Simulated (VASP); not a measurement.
Here is the system:

```yaml
crystal:
  lattice:
    - [6.08852, -2.01998, -0.01649]
    - [6.08852, 2.01998, -0.01649]
    - [-1.36050, 0.00000, 5.02408]
  atoms:
    - { symbol: Sn, position: [0.17130, 0.17130, 0.81135] }
    - { symbol: Sn, position: [0.82870, 0.82870, 0.18865] }
    - { symbol: Sn, position: [0.42836, 0.42836, 0.68681] }
    - { symbol: Sn, position: [0.57164, 0.57164, 0.31319] }
    - { symbol: Ni, position: [0.00000, 0.00000, 0.00000] }
    - { symbol: Ni, position: [0.21603, 0.21603, 0.33553] }
    - { symbol: Ni, position: [0.78397, 0.78397, 0.66447] }
```

Calculation: PBE GGA with D3 dispersion (Becke-Johnson damping), VASP's PBE PAW potentials (set 64) (plane waves; VASP). Settings: 400 eV cut-off, Gaussian smearing of 0.050 eV, potentials Sn_d Ni.

Question: Give the energies of bands 35 to 48 at the high-symmetry points, in eV from the Fermi level.

Answer: 
```tsv
band	Γ	C	Y2	M2	D	A	V2
35	-1.70	-1.89	-2.00	-1.94	-2.02	-1.93	-1.97
36	-1.56	-1.83	-1.91	-1.83	-1.94	-1.87	-1.92
37	-1.45	-1.77	-1.87	-1.58	-1.75	-1.72	-1.86
38	-1.45	-1.69	-1.68	-1.48	-1.59	-1.37	-1.74
39	-1.42	-1.44	-1.23	-1.48	-1.54	-1.20	-1.44
40	-1.26	-1.41	-1.12	-0.95	-1.18	-1.04	-1.42
41	-0.80	-1.22	-1.00	0.60	-1.18	-0.17	-1.34
42	-0.33	-1.08	-0.72	0.77	-1.02	0.28	-1.07
43	-0.20	-0.89	0.28	0.88	-0.89	1.11	-0.94
44	0.54	-0.50	0.93	0.88	0.23	1.66	-0.49
45	0.87	0.65	1.78	1.40	0.76	2.44	0.28
46	1.90	1.09	2.47	2.11	1.89	2.88	0.95
47	4.26	1.44	3.18	2.88	2.78	2.97	2.31
48	4.28	2.27	3.51	3.30	4.50	3.00	2.58
```

It has no gap at this level: it comes out as a metal or semimetal.

The structure comes from a measured Ni3Sn4 entry (C2/m) of the Crystallography Open Database, whose conditions weren't checked. It was relaxed first. The run is not spin-polarised, so no magnetic state was tried.
